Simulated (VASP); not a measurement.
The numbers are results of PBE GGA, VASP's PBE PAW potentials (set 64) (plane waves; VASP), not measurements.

A VASP calculation is set up with these files.

**INCAR**
```
SIGMA = 0.1
LASPH = T   ! aspherical one-centre terms
ISMEAR = 1   ! Methfessel-Paxton
ISIF = 2
IBRION = 1
EDIFF = 1E-8   ! SCF stop (eV)
LMAXMIX = 4
NELM = 100   ! most electronic steps
LREAL = F   ! projection in real space or not
LWAVE = F
ENCUT = 400   ! plane-wave cut-off (eV)
SYSTEM = Cu
NSW = 30   ! most ionic steps
LCHARG = F
PREC = Accurate
GGA = PE   ! PBE
EDIFFG = -0.001   ! ionic stop
ALGO = Normal   ! blocked Davidson
```

File KPOINTS:
```
Automatic mesh
0
Gamma
15 15 15
0 0 0
```

POSCAR:
```
Cu
1
   -0.0000000000     1.8499349279     1.8499349279
    1.8499349279     0.0000000000     1.8499349279
    1.8499349279     1.8499349279     0.0000000000
Cu
1
Direct
  0.0000000000   0.0000000000   0.0000000000
```

POTCAR, in this order: Cu (PBE.64 set). Program: vasp_std.

The resulting files:

File OSZICAR:
```
       N       E                     dE             d eps       ncg     rms          rms(c)
DAV:   1     0.314356823842E+02    0.31436E+02   -0.48874E+03  2208   0.165E+03
DAV:   2    -0.422268490644E+01   -0.35658E+02   -0.33484E+02  2176   0.180E+02
DAV:   3    -0.458199220054E+01   -0.35931E+00   -0.35861E+00  2690   0.263E+01
DAV:   4    -0.458437268586E+01   -0.23805E-02   -0.23801E-02  2734   0.187E+00
DAV:   5    -0.458439951734E+01   -0.26831E-04   -0.26830E-04  2626   0.153E-01    0.755E+00
DAV:   6    -0.414311650214E+01    0.44128E+00   -0.17914E+01  2281   0.958E+01    0.432E+00
DAV:   7    -0.372313082426E+01    0.41999E+00   -0.29801E+00  2300   0.390E+01    0.533E-01
DAV:   8    -0.371435296292E+01    0.87779E-02   -0.61133E-03  2499   0.149E+00    0.319E-01
DAV:   9    -0.371258381995E+01    0.17691E-02   -0.13149E-02  2350   0.242E+00    0.338E-02
DAV:  10    -0.371258171030E+01    0.21096E-05   -0.81564E-05  3224   0.189E-01    0.572E-03
DAV:  11    -0.371258137742E+01    0.33288E-06   -0.62696E-07  2361   0.107E-02    0.887E-04
DAV:  12    -0.371258128751E+01    0.89907E-07   -0.82810E-08  2064   0.577E-03    0.164E-04
DAV:  13    -0.371258137611E+01   -0.88592E-07   -0.28347E-09  1388   0.115E-03    0.298E-05
DAV:  14    -0.371258137520E+01    0.90631E-09   -0.38691E-10  1228   0.375E-04
   1 F= -.37125814E+01 E0= -.37124521E+01  d E =-.371258E+01
```

### OUTCAR
```
------------------------ aborting loop because EDIFF is reached ----------------------------------------
  FORCE on cell =-STRESS in cart. coord.  units (eV):
  Direction    XX          YY          ZZ          XY          YZ          ZX
  --------------------------------------------------------------------------------------
  Total       -0.5804551     -0.5804551     -0.5804551      0.0000000      0.0000000     -0.0000000
  in kB      -73.4479852    -73.4479852    -73.4479852      0.0000000      0.0000000     -0.0000000
  external PRESSURE =     -73.4479852 kB  Pullay stress =       0.0000000 kB
  volume of cell :       12.66
      direct lattice vectors                 reciprocal lattice vectors
     0.000000000  1.849934928  1.849934928    -0.270279777  0.270279777  0.270279777
     1.849934928  0.000000000  1.849934928     0.270279777 -0.270279777  0.270279777
     1.849934928  1.849934928  0.000000000     0.270279777  0.270279777 -0.270279777
 POSITION                                       TOTAL-FORCE (eV/Angst)
 -----------------------------------------------------------------------------------
      0.00000      0.00000      0.00000        -0.000000     -0.000000      0.000000
 -----------------------------------------------------------------------------------
    total drift:                                0.000000     -0.000000      0.000000
  FREE ENERGIE OF THE ION-ELECTRON SYSTEM (eV)
  ---------------------------------------------------
  free  energy   TOTEN  =        -3.7125813752 eV

  energy  without entropy=       -3.7121935952  energy(sigma->0) =       -3.71245212

 reached required accuracy - stopping structural energy minimisation
```
(Selected blocks of OUTCAR.)

File OUTCAR:
```
 val. band max:        6.8410896696   @ k =  -0.4000   0.1333   0.0000

 cond. band min:       6.8978563188   @ k =  -0.2667   0.2667   0.0000


 Fermi energy:         6.8785505696

 k-point     1 :       0.0000    0.0000    0.0000
  band No.  band energies     occupation
      1      -2.0826      2.00000
      2       3.9216      2.00000
      3       3.9216      2.00000
      4       3.9216      2.00000
      5       4.6588      2.00000
      6       4.6588      2.00000
      7      28.7890      0.00000
      8      30.8959      0.00000
      9      30.8959      0.00000

 k-point     2 :       0.0667    0.0000    0.0000
  band No.  band energies     occupation
      1      -1.9286      2.00000
      2       3.8918      2.00000
      3       3.9492      2.00000
      4       3.9492      2.00000
      5       4.6487      2.00000
      6       4.6487      2.00000
      7      27.6077      0.00000
      8      29.5595      0.00000
      9      30.4153      0.00000

 k-point     3 :       0.1333    0.0000    0.0000
  band No.  band energies     occupation
      1      -1.4737      2.00000
      2       3.8146      2.00000
      3       4.0153      2.00000
      4       4.0153      2.00000
      5       4.6334      2.00000
      6       4.6334      2.00000
      7      24.3787      0.00000
      8      29.2251      0.00000
      9      29.6237      0.00000

 k-point     4 :       0.2000    0.0000    0.0000
  band No.  band energies     occupation
      1      -0.7442      2.00000
      2       3.7284      2.00000
      3       4.0666      2.00000
      4       4.0666      2.00000
      5       4.6602      2.00000
      6       4.6602      2.00000
      7      21.0309      0.00000
      8      28.9173      0.00000
      9      28.9308      0.00000

 k-point     5 :       0.2667    0.0000    0.0000
  band No.  band energies     occupation
      1       0.1918      2.00000
      2       3.7134      2.00000
      3       4.0540      2.00000
...
```

The compound is Cu in the fcc structure. This cell is one point of a volume scan, at 1.06 of the reference volume. The start is the result of an earlier pass.
